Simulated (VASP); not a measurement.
Level of theory: PBE GGA, VASP's PBE PAW potentials (set 64) (plane waves; VASP).

The input files of a VASP run:

**INCAR**
```
LASPH  =  .True.   ! aspherical one-centre terms
ISMEAR  =  0   ! Gaussian
NELMIN  =  4
LMAXMIX  =  4   ! l cut-off of mixed one-centre charges
ISYM  =  0
LWAVE  =  .False.
GGA  =  PE   ! PBE
IBRION  =  2   ! conjugate gradients
EDIFFG  =  -0.03   ! ionic stop
NELM  =  100   ! most electronic steps
LREAL  =  Auto   ! projection in real space or not
ISIF  =  2   ! forces and stress, cell fixed
EDIFF  =  1E-5   ! SCF stop (eV)
ALGO  =  Fast   ! Davidson, then RMM-DIIS
SIGMA  =  0.05
LCHARG  =  .False.
NSW  =  60
SYSTEM  =  In37P35
PREC  =  Normal
ENCUT  =  400   ! plane-wave cut-off (eV)
```

POSCAR:
```
In37P35
1.0
 12.7007598485   0.0000000000   0.0000000000
 -6.3503799242  10.9991802183   0.0000000000
  0.0000000000   0.0000000000  13.8962633636
In P
37 35
Cartesian
  2.1167911913   1.2221299132   3.4754554672
  0.0000000000   2.4442598265   0.0013896263
  2.1167911913   1.2221299132  10.4235871490
  0.0000000000   2.4442598265   6.9495213081
  0.0000000000   4.8885196529   3.4754554672
 -2.1167975416   6.1106605654   0.0013896263
  0.0000000000   4.8885196529  10.4235871490
 -2.1167975416   6.1106605654   6.9495213081
 -2.1167975416   8.5549203918   3.4754554672
 -4.2335887329   9.7770503051   0.0013896263
 -2.1167975416   8.5549203918  10.4235871490
 -4.2335887329   9.7770503051   6.9495213081
  6.3503862746   1.2221299132   3.4754554672
  4.2335823826   2.4442598265   0.0013896263
  6.3503862746   1.2221299132  10.4235871490
  4.1970740484   2.4061036703   6.9173097697
  4.2486708853   4.8519583779   3.4725372519
  2.1167848409   6.1106605654   0.0013896263
  4.2386245843   4.9148076937   6.0833950052
  4.2335950834   4.8885196529  10.4235871490
  2.1335625447   6.1001893458   6.9096529285
  2.1167975417   8.5549203918   3.4754554672
 -0.0000063503   9.7770503051   0.0013896263
  2.1167975417   8.5549203918  10.4235871490
 -0.0000063503   9.7770503051   6.9495213081
 10.5839686572   1.2221299132   3.4754554672
  8.4671774659   2.4442598265   0.0013896263
 10.5839686572   1.2221299132  10.4235871490
  8.4671774659   2.4442598265   6.9495213081
  8.4671774659   4.8885196529   3.4754554672
  6.3503799243   6.1106605654   0.0013896263
  8.4671774659   4.8885196529  10.4235871490
  6.3416036992   6.1288972062   6.9825944149
  6.3503799243   8.5549203918   3.4754554672
  4.2335887330   9.7770503051   0.0013896263
  6.3503799243   8.5549203918  10.4235871490
  4.2335887330   9.7770503051   6.9495213081
  2.1167911913   1.2221299132   6.0782255952
  0.0000000000   2.4442598265   2.6041597543
  2.1167911913   1.2221299132  13.0263572770
  0.0000000000   2.4442598265   9.5522914361
  0.0000000000   4.8885196529   6.0782255952
 -2.1167975416   6.1106605654   2.6041597543
  0.0000000000   4.8885196529  13.0263572770
 -2.1167975416   6.1106605654   9.5522914361
 -2.1167975416   8.5549203918   6.0782255952
 -4.2335887329   9.7770503051   2.6041597543
 -2.1167975416   8.5549203918  13.0263572770
 -4.2335887329   9.7770503051   9.5522914361
  6.3503862746   1.2221299132   6.0782255952
  4.2335823826   2.4442598265   2.6041597543
  6.3503862746   1.2221299132  13.0263572770
  4.2335823826   2.4442598265   9.5522914361
  2.1167848409   6.1106605654   2.6041597543
  4.2335950834   4.8885196529  13.0263572770
  2.1167848409   6.1106605654   9.5522914361
  2.1167975417   8.5549203918   6.0782255952
 -0.0000063503   9.7770503051   2.6041597543
  2.1167975417   8.5549203918  13.0263572770
 -0.0000063503   9.7770503051   9.5522914361
 10.5839686572   1.2221299132   6.0782255952
  8.4671774659   2.4442598265   2.6041597543
 10.5839686572   1.2221299132  13.0263572770
  8.4671774659   2.4442598265   9.5522914361
  8.4671774659   4.8885196529   6.0782255952
  6.3503799243   6.1106605654   2.6041597543
  8.4671774659   4.8885196529  13.0263572770
  6.3503799243   6.1106605654   9.5522914361
  6.3503799243   8.5549203918   6.0782255952
  4.2335887330   9.7770503051   2.6041597543
  6.3503799243   8.5549203918  13.0263572770
  4.2335887330   9.7770503051   9.5522914361
```

File KPOINTS:
```
Automatic mesh
0
Gamma
1 1 1
0 0 0
```

POTCAR, in this order: In P (PBE.64 set). Program: vasp_gam.

Output of the run:

### OSZICAR
```
...
DAV:   1    -0.288332216054E+03   -0.69851E-03   -0.10533E-01   400   0.520E-01    0.203E-01
RMM:   2    -0.288332305349E+03   -0.89295E-04   -0.72515E-03   360   0.159E-01    0.631E-02
RMM:   3    -0.288332288922E+03    0.16427E-04   -0.13941E-03   376   0.736E-02    0.460E-02
RMM:   4    -0.288332288990E+03   -0.68163E-07   -0.25492E-04   381   0.336E-02    0.385E-02
RMM:   5    -0.288332279820E+03    0.91701E-05   -0.14402E-04   355   0.202E-02    0.832E-03
RMM:   6    -0.288332281333E+03   -0.15126E-05   -0.25456E-05   240   0.989E-03
  10 F= -.28833228E+03 E0= -.28832116E+03  d E =-.101364E+00
       N       E                     dE             d eps       ncg     rms          rms(c)
DAV:   1    -0.288353358909E+03   -0.21079E-01   -0.25004E+00   372   0.259E+00    0.951E-01
RMM:   2    -0.288362531957E+03   -0.91730E-02   -0.16919E-01   360   0.798E-01    0.241E-01
RMM:   3    -0.288365402979E+03   -0.28710E-02   -0.34868E-02   385   0.374E-01    0.193E-01
RMM:   4    -0.288365278126E+03    0.12485E-03   -0.45573E-03   362   0.155E-01    0.933E-02
RMM:   5    -0.288365341508E+03   -0.63382E-04   -0.16122E-03   364   0.815E-02    0.287E-02
RMM:   6    -0.288365349786E+03   -0.82776E-05   -0.45285E-04   406   0.398E-02    0.296E-02
RMM:   7    -0.288365359745E+03   -0.99598E-05   -0.10573E-04   349   0.184E-02    0.814E-03
RMM:   8    -0.288365359893E+03   -0.14778E-06   -0.18915E-05   225   0.865E-03
  11 F= -.28836536E+03 E0= -.28836248E+03  d E =-.330786E-01
       N       E                     dE             d eps       ncg     rms          rms(c)
DAV:   1    -0.288365600515E+03   -0.24077E-03   -0.69304E-02   408   0.431E-01    0.154E-01
RMM:   2    -0.288365934862E+03   -0.33435E-03   -0.46990E-03   360   0.133E-01    0.381E-02
RMM:   3    -0.288366021266E+03   -0.86404E-04   -0.98039E-04   389   0.626E-02    0.329E-02
RMM:   4    -0.288366015894E+03    0.53725E-05   -0.12436E-04   360   0.255E-02    0.161E-02
RMM:   5    -0.288366017709E+03   -0.18157E-05   -0.47224E-05   301   0.137E-02
  12 F= -.28836602E+03 E0= -.28836408E+03  d E =-.337364E-01
       N       E                     dE             d eps       ncg     rms          rms(c)
DAV:   1    -0.288372403274E+03   -0.63874E-02   -0.10200E+00   360   0.165E+00    0.579E-01
RMM:   2    -0.288377955248E+03   -0.55520E-02   -0.70351E-02   360   0.521E-01    0.134E-01
RMM:   3    -0.288379232492E+03   -0.12772E-02   -0.14140E-02   381   0.242E-01    0.120E-01
RMM:   4    -0.288379185132E+03    0.47360E-04   -0.18925E-03   362   0.102E-01    0.595E-02
RMM:   5    -0.288379215896E+03   -0.30765E-04   -0.65925E-04   363   0.531E-02    0.180E-02
RMM:   6    -0.288379218488E+03   -0.25921E-05   -0.19170E-04   400   0.257E-02    0.182E-02
RMM:   7    -0.288379223736E+03   -0.52481E-05   -0.50907E-05   298   0.124E-02
  13 F= -.28837922E+03 E0= -.28837838E+03  d E =-.132060E-01
       N       E                     dE             d eps       ncg     rms          rms(c)
DAV:   1    -0.288379259437E+03   -0.40949E-04   -0.59192E-03   432   0.125E-01    0.413E-02
RMM:   2    -0.288379290733E+03   -0.31296E-04   -0.38247E-04   360   0.390E-02    0.106E-02
RMM:   3    -0.288379298194E+03   -0.74614E-05   -0.79467E-05   335   0.183E-02    0.101E-02
RMM:   4    -0.288379298036E+03    0.15839E-06   -0.11650E-05   212   0.773E-03
  14 F= -.28837930E+03 E0= -.28837851E+03  d E =-.132803E-01
       N       E                     dE             d eps       ncg     rms          rms(c)
DAV:   1    -0.288384920816E+03   -0.56226E-02   -0.44023E-01   368   0.110E+00    0.350E-01
RMM:   2    -0.288387030609E+03   -0.21098E-02   -0.27260E-02   360   0.333E-01    0.830E-02
RMM:   3    -0.288387587954E+03   -0.55735E-03   -0.60616E-03   387   0.159E-01    0.896E-02
RMM:   4    -0.288387555939E+03    0.32015E-04   -0.74136E-04   363   0.642E-02    0.453E-02
RMM:   5    -0.288387565683E+03   -0.97450E-05   -0.33945E-04   362   0.358E-02    0.165E-02
RMM:   6    -0.288387560869E+03    0.48149E-05   -0.65709E-05   339   0.167E-02
  15 F= -.28838756E+03 E0= -.28838703E+03  d E =-.826283E-02
       N       E                     dE             d eps       ncg     rms          rms(c)
DAV:   1    -0.288388344933E+03   -0.77925E-03   -0.12520E-01   376   0.588E-01    0.185E-01
RMM:   2    -0.288388982508E+03   -0.63757E-03   -0.79571E-03   360   0.180E-01    0.434E-02
RMM:   3    -0.288389133659E+03   -0.15115E-03   -0.16659E-03   381   0.849E-02    0.498E-02
RMM:   4    -0.288389124413E+03    0.92459E-05   -0.21996E-04   363   0.350E-02    0.246E-02
RMM:   5    -0.288389127110E+03   -0.26973E-05   -0.94123E-05   357   0.190E-02
  16 F= -.28838913E+03 E0= -.28838870E+03  d E =-.982907E-02
       N       E                     dE             d eps       ncg     rms          rms(c)
DAV:   1    -0.288392102152E+03   -0.29777E-02   -0.51334E-01   368   0.118E+00    0.382E-01
RMM:   2    -0.288394720490E+03   -0.26183E-02   -0.32212E-02   360   0.361E-01    0.889E-02
RMM:   3    -0.288395394481E+03   -0.67399E-03   -0.70566E-03   384   0.172E-01    0.971E-02
RMM:   4    -0.288395372451E+03    0.22031E-04   -0.89808E-04   366   0.704E-02    0.517E-02
RMM:   5    -0.288395379934E+03   -0.74839E-05   -0.38382E-04   362   0.383E-02    0.167E-02
RMM:   6    -0.288395376505E+03    0.34295E-05   -0.75334E-05   347   0.181E-02
  17 F= -.28839538E+03 E0= -.28839504E+03  d E =-.624939E-02
       N       E                     dE             d eps       ncg     rms          rms(c)
DAV:   1    -0.288395479856E+03   -0.99922E-04   -0.41363E-02   400   0.336E-01    0.107E-01
RMM:   2    -0.288395706583E+03   -0.22673E-03   -0.26989E-03   360   0.104E-01    0.244E-02
RMM:   3    -0.288395755367E+03   -0.48783E-04   -0.53979E-04   377   0.488E-02    0.297E-02
RMM:   4    -0.288395753080E+03    0.22870E-05   -0.77325E-05   351   0.205E-02
  18 F= -.28839575E+03 E0= -.28839543E+03  d E =-.662597E-02
       N       E                     dE             d eps       ncg     rms          rms(c)
DAV:   1    -0.288396595505E+03   -0.84014E-03   -0.37413E-01   368   0.101E+00    0.299E-01
RMM:   2    -0.288398344290E+03   -0.17488E-02   -0.22256E-02   360   0.301E-01    0.716E-02
RMM:   3    -0.288398841347E+03   -0.49706E-03   -0.51975E-03   389   0.145E-01    0.812E-02
RMM:   4    -0.288398829435E+03    0.11913E-04   -0.62474E-04   365   0.579E-02    0.452E-02
RMM:   5    -0.288398836578E+03   -0.71434E-05   -0.30044E-04   362   0.329E-02    0.158E-02
RMM:   6    -0.288398832200E+03    0.43778E-05   -0.56043E-05   307   0.154E-02
  19 F= -.28839883E+03 E0= -.28839838E+03  d E =-.307912E-02
       N       E                     dE             d eps       ncg     rms          rms(c)
DAV:   1    -0.288398840507E+03   -0.39291E-05   -0.20574E-03   400   0.750E-02    0.225E-02
RMM:   2    -0.288398853114E+03   -0.12607E-04   -0.15425E-04   358   0.247E-02    0.623E-03
RMM:   3    -0.288398855084E+03   -0.19699E-05   -0.27797E-05   243   0.111E-02    0.955E-03
RMM:   4    -0.288398854912E+03    0.17167E-06   -0.43755E-06   207   0.439E-03
  20 F= -.28839885E+03 E0= -.28839840E+03  d E =-.310183E-02
       N       E                     dE             d eps       ncg     rms          rms(c)
DAV:   1    -0.288398988324E+03   -0.13324E-03   -0.20583E-01   368   0.752E-01    0.262E-01
RMM:   2    -0.288400086188E+03   -0.10979E-02   -0.13384E-02   360   0.231E-01    0.582E-02
RMM:   3    -0.288400346793E+03   -0.26060E-03   -0.27816E-03   378   0.110E-01    0.595E-02
RMM:   4    -0.288400338887E+03    0.79056E-05   -0.37839E-04   367   0.463E-02    0.312E-02
RMM:   5    -0.288400341409E+03   -0.25221E-05   -0.14634E-04   362   0.244E-02    0.885E-03
RMM:   6    -0.288400340920E+03    0.48949E-06   -0.30734E-05   243   0.116E-02
  21 F= -.28840034E+03 E0= -.28839981E+03  d E =-.148601E-02
```

**OUTCAR**
```
------------------------ aborting loop because EDIFF is reached ----------------------------------------
  FORCE on cell =-STRESS in cart. coord.  units (eV):
  Direction    XX          YY          ZZ          XY          YZ          ZX
  --------------------------------------------------------------------------------------
  Total       22.7987449     22.8066678     22.9628712      0.0784567      0.0405307      0.0388767
  in kB       18.8162668     18.8228058     18.9517236      0.0647519      0.0334508      0.0320857
  external PRESSURE =      18.8635987 kB  Pullay stress =       0.0000000 kB
  volume of cell :     1941.28
      direct lattice vectors                 reciprocal lattice vectors
    12.700759849  0.000000000  0.000000000     0.078735447  0.045457933  0.000000000
    -6.350379924 10.999180218  0.000000000     0.000000000  0.090915866  0.000000000
     0.000000000  0.000000000 13.896263364     0.000000000  0.000000000  0.071961791
  FREE ENERGIE OF THE ION-ELECTRON SYSTEM (eV)
  ---------------------------------------------------
  free  energy   TOTEN  =      -288.4003409196 eV

  energy  without entropy=     -288.3992695633  energy(sigma->0) =     -288.39980524

 reached required accuracy - stopping structural energy minimisation
```
(Selected blocks of OUTCAR.)

CONTCAR:
```
In37P35
   1.00000000000000
    12.7007598485000006    0.0000000000000000    0.0000000000000000
    -6.3503799242000003   10.9991802182999994    0.0000000000000000
     0.0000000000000000    0.0000000000000000   13.8962633635999993
  In              P
    37    35
Direct
     0.2238470780960917    0.1116735603405189    0.2456648644134161
     0.1096331172307703    0.2215948514625685    0.0020105161164503
     0.2157062682388896    0.1079241170318465    0.7533584121957639
     0.1087483302814807    0.2209095199012384    0.5022337827982799
     0.2240428446135620    0.4456455571093424    0.2453593588544414
     0.1119068090669858    0.5564857940559649    0.0011242371335641
     0.2164748130283531    0.4415544629696058    0.7532104336767179
     0.1120896140996827    0.5565758282401425    0.5004808068994181
     0.2223289968991980    0.7775694229869211    0.2492269660622025
     0.1118198095610262    0.8883620137073469    0.0013421947129912
     0.2222772085790492    0.7777359976713636    0.7510463310233605
     0.1117066392916201    0.8879392008898443    0.5006074524841633
     0.5541084343400506    0.1117594560965164    0.2457478988042457
     0.4428362080883139    0.2191006801149580    0.9930807943994879
     0.5582438148812711    0.1076531302417002    0.7531311099156017
     0.4287863393507791    0.1918235102108652    0.5184690777520120
     0.5555286777259683    0.4437846286339391    0.2308560410186248
     0.4430311031757318    0.5567946847731513    0.9934386856496219
     0.5565067429250672    0.4446660833234277    0.4256336944690088
     0.5556326306027601    0.4444692397094172    0.7515582132820368
     0.4295335462423931    0.5706257436808895    0.5179229003518094
     0.5540799009566741    0.7756312555922797    0.2453715075007192
     0.4435451248183155    0.8880989586538729    0.0010303369035357
     0.5584996365248732    0.7836433337881850    0.7532920633791651
     0.4431465849354830    0.8877934159626506    0.5005073044480989
     0.8888648786615042    0.1107745801285335    0.2500328879868788
     0.7781427113456244    0.2218046659875768    0.0021877162956903
     0.8885387126915407    0.1112573191864005    0.7518038852218650
     0.7784937217994070    0.2217227741487587    0.5021113784727046
     0.8877326425154911    0.4455847748919002    0.2456946855847845
     0.7809616486214356    0.5571598686275558    0.9930635425055743
     0.8924900157790018    0.4417343807588805    0.7531767804309212
     0.8075196649376963    0.5707763477724614    0.5188565505001865
     0.8881941637353654    0.7757378259368877    0.2455108750534256
     0.7783819118831309    0.8902615180504811    0.0021793181378951
     0.8922809155747836    0.7843871977683278    0.7536462469459310
     0.7790368176344884    0.8911405866764124    0.5022700226858059
     0.2224274184634422    0.1127052992786046    0.4344204066729445
     0.1107274253331553    0.2220427569556300    0.1884061763930195
     0.2185954055707207    0.1094047167397612    0.9377251261163287
     0.1100223580105349    0.2218724870167087    0.6872794894680734
     0.2226520179380173    0.4426846693014904    0.4340017548821618
     0.1110849325008541    0.5560101150463360    0.1874090873459921
     0.2188902240510610    0.4425789342534114    0.9376139223380557
     0.1118713993179150    0.5563492728684178    0.6858047141974730
     0.2221743331664146    0.7775302365896259    0.4354842010378501
     0.1114330411876102    0.8884301380085861    0.1876770913768240
     0.2223098970947314    0.7776689468155191    0.9371153055496534
     0.1116040971314586    0.8884296511237535    0.6860582870139046
     0.5564482847842197    0.1127223357407672    0.4343232372531769
     0.4423636596065045    0.2184920528407984    0.1780761592316590
     0.5571829898750169    0.1093010947823113    0.9374794068119592
     0.4418740645225220    0.2173706410560501    0.6983583959149077
     0.4426230451267875    0.5569578754107065    0.1782949067199094
     0.5555782931994946    0.4444485304940120    0.9364039533362214
     0.4422384913090814    0.5578101141046418    0.6976142090101728
     0.5572671037825450    0.7775025401792350    0.4340334677196150
     0.4438517348426440    0.8885904146226201    0.1873930539699718
     0.5574243502151476    0.7809636852729749    0.9376450941834684
     0.4436548750922296    0.8882021142726791    0.6857853893766095
     0.8885443859481759    0.1113812238912679    0.4363064166274521
     0.7777871833531917    0.2219901509400041    0.1887014699515441
     0.8886142188619786    0.1112623692746859    0.9379467116021403
     0.7779614105726017    0.2221054794819765    0.6871802158157305
     0.8872326898736470    0.4436016922814212    0.4342481445833748
     0.7811869743060572    0.5572137606493296    0.1780348612252476
     0.8907356549787179    0.4427258143144401    0.9376123987125864
     0.7828244678233733    0.5581884228752658    0.6985382048946029
     0.8870112639994160    0.7773235896473130    0.4342432746622722
     0.7777102780351235    0.8888690998734738    0.1885983175854637
     0.8907755444760659    0.7816579303408304    0.9379686057401144
     0.7781084069156903    0.8897585565726157    0.6873346686131119
```

The supercell is sampled at Γ alone, which is coarse: total energies, pressure and levels can be off, energies of defects by several tenths of an eV.

The cell is a supercell with a defect, built from a database entry that may be metastable or hypothetical: In_P. The run is not spin-polarised, so no state with unpaired spins was tried.
